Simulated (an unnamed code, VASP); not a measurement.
**Cross-check of CCl between VASP and the unnamed code**

Wanted: the spread between two codes on one cell, functional and k mesh. Of the first pair: The structure shown is the end of the unnamed-code relaxation below.

Main program and level: unnamed code; plane waves, with VASP 6.6.1 beside it; LDA.

### 1. Set-up

The cell holds 4 atoms: 2 C and 2 Cl. Cell: a = 2.843 Å, b = 2.843 Å, c = 31.831 Å, α = 90.0°, β = 90.0°, γ = 120.0°. Vacuum lies along c.

### 2. The unnamed code: relaxation, LDA

The unnamed code runs on its PAW soft_1 files.

This run makes the geometry at which the two programs are then compared.

File input.yaml:

```yaml
crystal:
  lattice:
    - [2.8432487974, 3.2514e-06, 0.0]
    - [-1.4216272145, 2.4623240621, 0.0]
    - [0.0, 0.0, 31.8306043296]
  atoms:
    - { symbol: C, position: [0.0, 0.0, 0.2594929784] }
    - { symbol: C, position: [0.3333333333, 0.6666666667, 0.2750645759] }
    - { symbol: Cl, position: [0.0, 0.0, 0.2049493311] }
    - { symbol: Cl, position: [0.3333333333, 0.6666666667, 0.3296082231] }
  periodic: [true, true, false]
kpoints:
  mp_grid: { grid: [9, 9, 1] }
hamiltonian:
  xc: lda
  pseudopotentials: { kind: paw, paw: { folder: soft_1 }, xc_functional: pbe }
scf:
  occupations: { method: gaussian, width: 0.02 }
output:
  forces: true
  stress: true
  eigenvalues: true
  write_density: true
  write_potential: true
  elf: true
  volumetric_format: npy
relax:
  adjacent_minimum: "off"
  f_tol: 0.005
  max_steps: 80
  cell: { stress_2d_tol: 0.02 }
```

Command:

```console
dft run input.yaml --threads 8 --pin off --max-ram 16384MiB --backend cpu --events-out ev --progress --plain --runs-dir out
```

Numbers of over 12 decimals in the logs are rounded to 6 here.

Output:

```text
Engine: dft, aarch64-unknown-linux-gnu
Pseudopotentials: kind: paw
Pseudopotential: C, paw, valence charge 4, recommended cutoff 420 eV (normal), soft_1/C.paw
Pseudopotential: Cl, paw, valence charge 7, recommended cutoff 420 eV (normal), soft_1/Cl.paw
Functional definition: SPW92
  exchange = slater_x
  correlation = pw_c
Crystal: 4 atoms, lattice volume = 222.846 Å³
Basis set: ecut = 420 eV, 4379 PW (Γ)
Bands: 15, of which v1, the nominal top of the filled ones, is band 11 counted from 1 (10 counted from 0)
Symmetry: 12 space group operations
Space group: P-3m1 (ITA 164), of the structure as read, at distance tolerance 6.1e-5 Å
k-points: 12 of 81
Non-local potential: C, projectors of the file, l = 0: 2, l = 1: 2, l = 2: 1
Non-local potential: Cl, projectors of the file, l = 0: 2, l = 1: 2, l = 2: 1
PAW form: soft (Blöchl's): semilocal exchange-correlation on the pseudo side does not see the compensation charge
PAW frozen core: C, regenerated for the run's functional, and the local potential with it (the file was generated under x = pbe(κ = 0.804, μ = 0.219515), c = pbe(β = 0.066725))
PAW frozen core: Cl, regenerated for the run's functional, and the local potential with it (the file was generated under x = pbe(κ = 0.804, μ = 0.219515), c = pbe(β = 0.066725))
PAW one-centre angular grid: C, 110 points (default); XC on 64 Gauss nodes
PAW one-centre angular grid: Cl, 110 points (default); XC on 64 Gauss nodes
Initial density: superposition of atomic densities (neutral atoms: chi_scale 0, normalization atom)
Initial wavefunctions: pseudopotential atomic-orbital guess
Functional: x = slater, c = lda
SCF iter   1: F=—  HF=-2571.983876 eV  |F-HF|=—  |Δ(HF+E_count)|=         —  Δρ=2.90e-2  dr2=1.32e0  ethr=3.10e-3  ⟨swp⟩=14.9  Hψ=1938  notcnv=0
preconditioner: auto → Resta (q_TF=auto, 1.855 Å⁻¹)  ε∞=1.9  [insulator: Δε(μ)=1.569 eV  Ē_g=12.650 eV  σ=0.020 eV  W_gap=1.00  n_scr=18 (ndim 8)  ℏωp=11.7 eV  f_vac=0.752  D(μ)=0.00/eV (n_scr^D=0)  ε∞_Penn≈1.9  vacuum switching on, ρ_ref=1.2e-2 e/Å³]
SCF iter   2: F=—  HF=-2571.602025 eV  |F-HF|=—  |Δ(HF+E_count)|=   3.82e-1  Δρ=1.29e-2  dr2=2.47e-1  ethr=3.10e-3  ⟨swp⟩=4.5  Hψ=510  notcnv=0
SCF iter   3: F=—  HF=-2571.549853 eV  |F-HF|=—  |Δ(HF+E_count)|=   5.22e-2  Δρ=4.86e-3  dr2=1.58e-1  ethr=1.12e-3  ⟨swp⟩=4.2  Hψ=477  notcnv=0
SCF iter   4: F=—  HF=-2571.518734 eV  |F-HF|=—  |Δ(HF+E_count)|=   3.11e-2  Δρ=1.10e-3  dr2=1.75e-3  ethr=7.17e-4  ⟨swp⟩=3.6  Hψ=396  notcnv=0
SCF iter   5: F=—  HF=-2571.519745 eV  |F-HF|=—  |Δ(HF+E_count)|=   1.01e-3  Δρ=4.31e-4  dr2=3.78e-4  ethr=7.94e-6  ⟨swp⟩=3.1  Hψ=470  notcnv=0
SCF iter   6: F=—  HF=-2571.519679 eV  |F-HF|=—  |Δ(HF+E_count)|=   6.62e-5  Δρ=6.87e-5  dr2=1.12e-5  ethr=1.72e-6  ⟨swp⟩=3.0  Hψ=352  notcnv=0
SCF iter   7: F=—  HF=-2571.519748 eV  |F-HF|=—  |Δ(HF+E_count)|=   6.91e-5  Δρ=8.60e-6  dr2=1.65e-7  ethr=5.08e-8  ⟨swp⟩=2.8  Hψ=357  notcnv=0
iter 8 did not close the SCF: its close was put off until two iterations running show no level that it waits for move by more than its bar (scf_convergence_deferred on its scf_iter line)
SCF iter   8: F=-2571.519748 eV  HF=-2571.519748 eV  |F-HF|=5.80e-10  |Δ(HF+E_count)|=   9.00e-8  Δρ=1.22e-6  dr2=2.36e-9  ethr=4.55e-10  ⟨swp⟩=18.3  Hψ=2106  notcnv=0
SCF iter   9: F=-2571.519748 eV  HF=-2571.519748 eV  |F-HF|=6.46e-11  |Δ(HF+E_count)|=  9.69e-11  Δρ=2.60e-7  dr2=1.26e-10  ethr=1.07e-11  ⟨swp⟩=7.2  Hψ=1300  notcnv=0
SCF 1 converged in 9 iterations: F = -2571.519748 eV  dr2 = 1.26e-10
  greatest PAW one-centre occupation: 0.902 electrons in one spin orbital (limit 2), on the Cl atom at site 3 (counted from 0), in its partial waves of l = 0
relax step   1: F+E_penalty+E_count = -2571.51974837 eV  Δ(F+E_penalty+E_count) = +0.000e0 eV  max|allowed force component| = 5.587e-4 eV/Å  Δτ_max = 0.0000 Å  P = +0.002 N/m  Ω = 222.846 Å³  fix = [c, alpha, beta]  reactions: c +0.000 N/m  (9 SCF iters, dr2 threshold 1.00e-7 eV, accepted)
Initial density: handed on by an earlier stage of this run
Initial wavefunctions: pseudopotential atomic-orbital guess (no wavefunctions were taken with the density)
[...]
SCF iter   1: F=—  HF=-2571.519681 eV  |F-HF|=—  |Δ(HF+E_count)|=         —  Δρ=3.10e-6  dr2=4.09e-8  ethr=3.45e-6  ⟨swp⟩=4.7  Hψ=2548  notcnv=0
eigensolver tolerance schedule: the retry pair's looser diagonalisation over-reported the residual by 18541.44 of it (diagonalisation noise at an unbounded share of the residual, at the tolerance the schedule requests for it); recorded, not acted on — ethr = c·dr2/N_el stays at c = 1.0e-1
preconditioner: auto → Resta (q_TF=auto, 1.855 Å⁻¹)  ε∞=1.9  [insulator: Δε(μ)=1.178 eV  Ē_g=12.468 eV  σ=0.020 eV  W_gap=1.00  n_scr=18 (ndim 8)  ℏωp=11.7 eV  f_vac=0.760  D(μ)=0.00/eV (n_scr^D=0)  ε∞_Penn≈1.9  vacuum switching on, ρ_ref=1.1e-2 e/Å³]
SCF iter   2: F=—  HF=-2571.519748 eV  |F-HF|=—  |Δ(HF+E_count)|=   6.69e-5  Δρ=3.88e-6  dr2=1.00e-7  ethr=1.86e-10  ⟨swp⟩=5.9  Hψ=731  notcnv=0
SCF iter   3: F=—  HF=-2571.519748 eV  |F-HF|=—  |Δ(HF+E_count)|=   1.68e-8  Δρ=1.81e-6  dr2=1.59e-8  ethr=1.86e-10  ⟨swp⟩=2.1  Hψ=232  notcnv=0
SCF iter   4: F=—  HF=-2571.519748 eV  |F-HF|=—  |Δ(HF+E_count)|=   2.01e-9  Δρ=1.09e-6  dr2=5.12e-9  ethr=7.23e-11  ⟨swp⟩=1.9  Hψ=216  notcnv=0
SCF iter   5: F=—  HF=-2571.519748 eV  |F-HF|=—  |Δ(HF+E_count)|=  6.27e-10  Δρ=4.03e-7  dr2=4.99e-10  ethr=2.33e-11  ⟨swp⟩=2.9  Hψ=280  notcnv=0
SCF iter   6: F=—  HF=-2571.519748 eV  |F-HF|=—  |Δ(HF+E_count)|=  3.55e-11  Δρ=3.77e-7  dr2=6.28e-10  ethr=2.27e-12  ⟨swp⟩=2.6  Hψ=307  notcnv=0
SCF iter   7: F=—  HF=-2571.519748 eV  |F-HF|=—  |Δ(HF+E_count)|=  9.82e-11  Δρ=2.01e-7  dr2=1.80e-10  ethr=2.27e-12  ⟨swp⟩=1.8  Hψ=212  notcnv=0
SCF iter   8: F=—  HF=-2571.519748 eV  |F-HF|=—  |Δ(HF+E_count)|=  2.27e-11  Δρ=6.74e-8  dr2=2.00e-11  ethr=1.00e-12  ⟨swp⟩=2.7  Hψ=286  notcnv=0
SCF iter   9: F=—  HF=-2571.519748 eV  |F-HF|=—  |Δ(HF+E_count)|=  1.27e-11  Δρ=3.90e-8  dr2=6.59e-12  ethr=1.00e-12  ⟨swp⟩=1.2  Hψ=187  notcnv=0
SCF iter  10: F=-2571.519748 eV  HF=-2571.519748 eV  |F-HF|=2.96e-11  |Δ(HF+E_count)|=  2.14e-11  Δρ=5.92e-9  dr2=1.45e-13  ethr=1.00e-12  ⟨swp⟩=9.3  Hψ=1216  notcnv=0
SCF 2 converged in 10 iterations: F = -2571.519748 eV  dr2 = 1.45e-13
relax step   2: F+E_penalty+E_count = -2571.51974837 eV  Δ(F+E_penalty+E_count) = -7.367e-11 eV  max|allowed force component| = 5.500e-4 eV/Å  Δτ_max = 0.0000 Å  P = +0.002 N/m  Ω = 222.846 Å³  fix = [c, alpha, beta]  reactions: c +0.000 N/m  stress off target by 2.48e-3 N/m on what of the cell is left free  SCF on the basis re-selected at this cell (its energy is not comparable with the rows above)  (10 SCF iters)
basis re-selected at this cell: Δ(F+E_penalty+E_count) = -7.367e-11 eV, ΔP = +0.000 N/m vs the last step (what re-selecting the basis moved, of the pressure what is left beyond the Pulay correction that the steps carried, after the strain that the cell walked since its last selection, with what the two solves' SCF thresholds leave and, on support functions, any second-order correction that the steps lacked; it is no  [...]
WARN: The output density's exchange-correlation potential varies sharply where the density is thin. Do not read a vacuum level from v_tot or v_xc, or from such a field of the output density. On a cell that repeats whose density bears no net charge and no dipole along the vacuum's axis use v_es (v_loc + v_h of the components); under efield.dipole_correction with no amplitude use v_es + v_field, which holds any externa [...]
SCF converged after 10 iterations
Free energy (F): -2571.519748 eV
Harris-Foulkes:  -2571.519748 eV  (|F-HF|=2.96e-11)
Internal energy: -2571.519748 eV  (E = F + TS)
E sigma→0 (E₀):  -2571.519748 eV
Fermi energy:    -3.150392 eV
--- Per-component energies (eV) ---
  E_band       = -276.206687
  E_kinetic    = 478.525863
  E_local      = -38315.160646  (includes V_loc(G=0)·N_el)
  E_nonlocal   = 113.746592
  E_hartree    = 18908.745218
  E_xc         = -305.534958
  E_vxc        = -347.090040  (∫ρ·V_xc dr)
  E_paw        = -1433.802225  (= ΣΔE_a)
  E_vpaw       = -23.719175  (= ΣTr[D̂ρ^β])
  E_aug_tail   = 0.000249  (compensation charges beyond the density's cutoff)
  E_ewald      = 17981.453509
  E_core_change = 0.506649  (= ΣΔE_core)
  E_smearing   = -0.000000  (= −TS)
  E_closure    = -0.000000  (closes the sum)
  Σ components = -2571.519748   (vs F -2571.519748, Δ=0.00e0)
--- Forces (eV/Å), atoms counted from 1 ---
  atom   1  C     -0.00000000    -0.00000000     0.00051196
  atom   2  C      0.00000000     0.00000000    -0.00051196
  atom   3  Cl     0.00000000     0.00000000     0.00054999
  atom   4  Cl    -0.00000000    -0.00000000    -0.00054999
  max |Σ_I F_I| component: 1.06e-16 eV/Å
--- 2D stress c σ (N/m, compression-positive) ---
        0.002478      -0.000000       0.000000
       -0.000000       0.002478       0.000000
        0.000000       0.000000       0.000000
  P = ½ c Tr σ = 0.0025 N/m
--- Band table (eV; the first three rows and the last of 12) ---
  k-point 0: bands = [... 7 lower, -5.0252, -5.0252, -3.7393, -3.7393, -2.5617, -1.6892 (-1.6892°), -1.0772, -0.1204]
  k-point 1: bands = [... 7 lower, -5.8641, -5.1606, -4.6520, -3.9360, -2.2944, -1.1836 (-1.1836°), -0.8703, 0.0797]
  k-point 2: bands = [... 7 lower, -7.4441, -6.5754, -5.5467, -4.3948, -1.7466, -1.4693, -0.4237, 1.2863]
  k-point 11: bands = [... 7 lower, -9.7506, -8.5335, -8.5335, -8.3240, 0.2045, 0.2045, 1.0233, 2.8218]
  ° read free of the cell's end (the report's vacuum.weakly_bound_levels)
--- Relaxed structure (1 steps of the walk, 1 accepted, 1 SCFs on fresh bases) ---
  F+E_penalty+E_count = -2571.51974837 eV   max|allowed force component| = 5.500e-4 eV/Å   (the final SCF, on the basis selected at the relaxed cell)
  cell:  # Å, volume = 222.8462 Å³
    - [2.843249, 3.2514028881634937e-6, 0.0]
    - [-1.421627, 2.462324, 0.0]
    - [0.0, 0.0, 31.8306043296]
  atoms:
    - { symbol: C, position: [9.251858539620023e-18, -5.08852219630634e-17, 0.259492978375] }
    - { symbol: C, position: [0.333333, 0.666667, 0.275064575875] }
    - { symbol: Cl, position: [9.251858539620023e-18, -5.08852219630634e-17, 0.204949] }
    - { symbol: Cl, position: [0.333333, 0.666667, 0.329608] }
```

Wall time 1.3 s (8 threads of Arm Neoverse V2, shared host); peak memory 0.5 GiB.

In the SCF lines HF is the Harris–Foulkes energy and dr2 the Hartree energy of the density residual, in eV; the loop may stop once dr2 is under the threshold and the program's other checks hold. Hψ counts applications of the Hamiltonian.

### 3. VASP: single point, LDA, relaxed cell, pair 1

The same cell, functional (in two slightly different forms), mesh and smearing now go to VASP, with its own data sets.

Lines of VASP's logs that name or quote its potential files are left out.

File INCAR:

```
SYSTEM = CCl
PREC = Accurate
ENCUT = 520
EDIFF = 1E-06
NELM = 120
ISMEAR = 0
SIGMA = 0.02
LREAL = .FALSE.
ALGO = Normal
GGA = CA
NBANDS = 17
LORBIT = 11
LWAVE = .FALSE.
LCHARG = .FALSE.
ISIF = 2
LDIPOL = .TRUE.
IDIPOL = 3
DIPOL = 0.5 0.5 0.267
LVHAR = .TRUE.
LASPH = .TRUE.
GGA_COMPAT = .FALSE.
EFERMI = MIDGAP
NELMDL = -8
KPAR = 2
```

File POSCAR:

```
CCl
1.0
    2.8432487974      0.0000032514      0.0000000000
   -1.4216272145      2.4623240621      0.0000000000
    0.0000000000      0.0000000000     31.8306043296
C Cl
2 2
Direct
    0.0000000000      0.0000000000      0.2594929784
    0.3333333333      0.6666666667      0.2750645759
    0.0000000000      0.0000000000      0.2049493311
    0.3333333333      0.6666666667      0.3296082231
```

File KPOINTS:

```
Automatic mesh
0
Gamma
9 9 1
0 0 0
```

The projector-augmented-wave data sets are C and Cl (LDA family, release 64).

Command:

```console
mpirun -np 2 vasp_std
```

Output:

```text
[banner, memory and clock lines left out]
running    2 mpi-ranks, on    1 nodes
 distrk:  each k-point on    1 cores,    2 groups
 distr:  one band on    1 cores,    1 groups

 POSCAR found type information on POSCAR C Cl
 POSCAR found :  2 types and       4 ions
 LDA part: xc-table for (Slater(with rela. corr.)+CA(PZ))
 , standard interpolation
 POSCAR, INCAR and KPOINTS ok, starting setup
 FFT: planning ... GRIDC
 FFT: planning ... GRID_SOFT
 FFT: planning ... GRID
 WAVECAR not read
 entering main loop
       N       E                     dE             d eps       ncg     rms          rms(c)
DAV:   1     0.213798415632E+03    0.21380E+03   -0.81080E+03   408   0.967E+02
DAV:   2     0.723414983980E+01   -0.20656E+03   -0.19297E+03   633   0.199E+02
DAV:   3    -0.221669025883E+02   -0.29401E+02   -0.29295E+02   539   0.962E+01
DAV:   4    -0.227773828547E+02   -0.61048E+00   -0.60907E+00   587   0.166E+01
DAV:   5    -0.227929991150E+02   -0.15616E-01   -0.15601E-01   599   0.251E+00
DAV:   6    -0.227933819284E+02   -0.38281E-03   -0.38271E-03   608   0.374E-01
DAV:   7    -0.227933930125E+02   -0.11084E-04   -0.11084E-04   632   0.541E-02
DAV:   8    -0.227933935852E+02   -0.57270E-06   -0.57266E-06   592   0.103E-02    0.180E+01
DAV:   9    -0.224141799758E+02    0.37921E+00   -0.27517E-01   516   0.355E+00    0.102E+01
DAV:  10    -0.222764720897E+02    0.13771E+00   -0.35376E-01   574   0.359E+00    0.120E+00
DAV:  11    -0.222736498068E+02    0.28223E-02   -0.12144E-02   582   0.785E-01    0.395E-01
DAV:  12    -0.222729710777E+02    0.67873E-03   -0.25428E-03   621   0.331E-01    0.867E-02
DAV:  13    -0.222728980717E+02    0.73006E-04   -0.33677E-04   548   0.120E-01    0.400E-02
DAV:  14    -0.222730655876E+02   -0.16752E-03   -0.16682E-04   563   0.675E-02    0.258E-02
[...]
DAV:  18    -0.222743225806E+02   -0.16048E-03   -0.78185E-06   525   0.109E-02    0.213E-03
DAV:  19    -0.222743791392E+02   -0.56559E-04   -0.17064E-06   479   0.582E-03    0.144E-03
DAV:  20    -0.222744090705E+02   -0.29931E-04   -0.11266E-06   459   0.407E-03    0.127E-03
DAV:  21    -0.222744138063E+02   -0.47357E-05   -0.10143E-07   482   0.151E-03    0.521E-04
DAV:  22    -0.222744215895E+02   -0.77832E-05   -0.36791E-07   446   0.201E-03    0.239E-04
DAV:  23    -0.222744231417E+02   -0.15522E-05   -0.38454E-08   455   0.690E-04    0.152E-04
DAV:  24    -0.222744244256E+02   -0.12840E-05   -0.36371E-08   415   0.549E-04    0.892E-05
DAV:  25    -0.222744250014E+02   -0.57579E-06   -0.61866E-09   409   0.295E-04
   1 F= -.22274425E+02 E0= -.22274425E+02  d E =0.000000E+00
```

Hardware: 2 MPI ranks of AMD EPYC 9R45 (Zen 5), shared host.

Parts of OUTCAR (step 3):

```text
ion  position               nearest neighbor table
   1  0.000  0.000  0.259-   2 1.71   2 1.71   2 1.71   3 1.74
   2  0.333  0.667  0.275-   1 1.71   1 1.71   1 1.71   4 1.74
   3  0.000  0.000  0.205-   1 1.74
   4  0.333  0.667  0.330-   2 1.74

  LATTYP: Found a hexagonal cell.
 ALAT       =     2.8432487974
 C/A-ratio  =    11.1951526573

 Subroutine GETGRP returns: Found 12 space group operations
 (whereof  6 operations were pure point group operations)

The static configuration has the point symmetry C_3v.
 The point group associated with its full space group is D_3d.

 Found     12 irreducible k-points:

   k-points           NKPTS =     12   k-points in BZ     NKDIM =     12   number of bands    NBANDS=     17

   dimension x,y,z NGX =    24 NGY =   24 NGZ =  240
   dimension x,y,z NGXF=    48 NGYF=   48 NGZF=  480

   ENCUT  =  520.0 eV  38.22 Ry    6.18 a.u.   5.29  5.29 59.18*2*pi/ulx,y,z

   NELECT =      22.0000    total number of electrons

 k-points in reciprocal lattice and weights: Automatic mesh
   0.00000000  0.00000000  0.00000000       0.012
   0.11111111 -0.00000000  0.00000000       0.074
   0.22222222 -0.00000000  0.00000000       0.074
   0.33333333  0.00000000  0.00000000       0.074
   0.44444444 -0.00000000  0.00000000       0.074
   0.11111111  0.11111111  0.00000000       0.074
   0.22222222  0.11111111  0.00000000       0.148
   0.33333333  0.11111111  0.00000000       0.148
   0.44444444  0.11111111  0.00000000       0.074
   0.22222222  0.22222222  0.00000000       0.074
   0.33333333  0.22222222  0.00000000       0.148
   0.33333333  0.33333333  0.00000000       0.025

 dipolmoment           0.000000      0.000000      0.000001 electrons x Angstroem

 average (electrostatic) potential at core
       1 -63.6133       2 -63.6133       3-101.9982       4-101.9982

 E-fermi :  -0.7948

 k-point     1 :       0.0000    0.0000    0.0000
  band No.  band energies     occupation
    ...
      7      -6.0769      2.00000
      8      -2.6822      2.00000
      9      -2.6822      2.00000
     10      -1.3977      2.00000
     11      -1.3977      2.00000
     12      -0.1920      0.00000
     13       0.7006      0.00000
     14       1.3083      0.00000
     15       2.2469      0.00000
     16       2.2469      0.00000
    ...

 k-point     2 :       0.1111   -0.0000    0.0000
  band No.  band energies     occupation
    ...
      7      -6.4409      2.00000
      8      -3.5222      2.00000
      9      -2.8186      2.00000
     10      -2.3094      2.00000
     11      -1.5945      2.00000
     12       0.0791      0.00000
     13       1.1983      0.00000
     14       1.5139      0.00000
     15       2.4507      0.00000
     16       2.6643      0.00000
    ...

 k-point     3 :       0.2222   -0.0000    0.0000
  band No.  band energies     occupation
    ...
      7      -7.1887      2.00000
      8      -5.1040      2.00000
      9      -4.2328      2.00000
     10      -3.2062      2.00000
     11      -2.0536      2.00000
     12       0.6237      0.00000
     13       0.9150      0.00000
     14       1.9649      0.00000
     15       3.5558      0.00000
     16       3.6205      0.00000
    ...

  Total        0.0202905      0.0202905     -0.3018853     -0.0000000      0.0000000     -0.0000000
  in kB        0.1458810      0.1458810     -2.1704379     -0.0000000      0.0000000     -0.0000000
  external PRESSURE =      -0.6262253 kB  Pullay stress =       0.0000000 kB

  energy-cutoff  :      520.00
  volume of cell :      222.85
      direct lattice vectors                 reciprocal lattice vectors
     2.843248797  0.000003251  0.000000000     0.351710107  0.203060461  0.000000000
    -1.421627214  2.462324062  0.000000000    -0.000000464  0.406120118  0.000000000
     0.000000000  0.000000000 31.830604330     0.000000000  0.000000000  0.031416306

 POSITION                                       TOTAL-FORCE (eV/Angst)
 -----------------------------------------------------------------------------------
      0.00000      0.00000      8.25982         0.000000      0.000000     -0.082301
     -0.00000      1.64155      8.75547        -0.000000      0.000000      0.082301
      0.00000      0.00000      6.52366         0.000000      0.000000      0.077829
     -0.00000      1.64155     10.49163         0.000000     -0.000000     -0.077829
 -----------------------------------------------------------------------------------
    total drift:                                0.000000     -0.000000      0.000015

  FREE ENERGIE OF THE ION-ELECTRON SYSTEM (eV)
  ---------------------------------------------------
  free  energy   TOTEN  =       -22.2744250014 eV

  energy  without entropy=      -22.2744250014  energy(sigma->0) =      -22.27442500

 vacuum level on the upper side and lower side of the slab         2.351         2.351

 total charge
# of ion       s       p       d       tot
------------------------------------------
    1        0.800   1.474   0.000   2.274
    2        0.800   1.474   0.000   2.274
    3        1.610   3.552   0.000   5.162
    4        1.610   3.552   0.000   5.162
--------------------------------------------------
tot          4.821  10.051   0.000  14.872

[... 3 further parts left out ...]
```

The run ends at a pressure of -0.06 GPa, with forces up to 0.082 eV/Å.

[end of part 1 of 2]

[Lines on the potential files, build, host, timing and source positions are cut from VASP's logs without a mark.]

[Logs are printed without paths, hosts, clocks, repeated set-up lines and the standing remarks that a program may print on its own settings, such as how far it seeks lower states.]

[Hosts, paths, dates, database ids (printed as entryN), source tags and the programs' standing remarks are cut or masked in the printed files.]

[VASP runs that did not converge can be left out without a line of their own.]
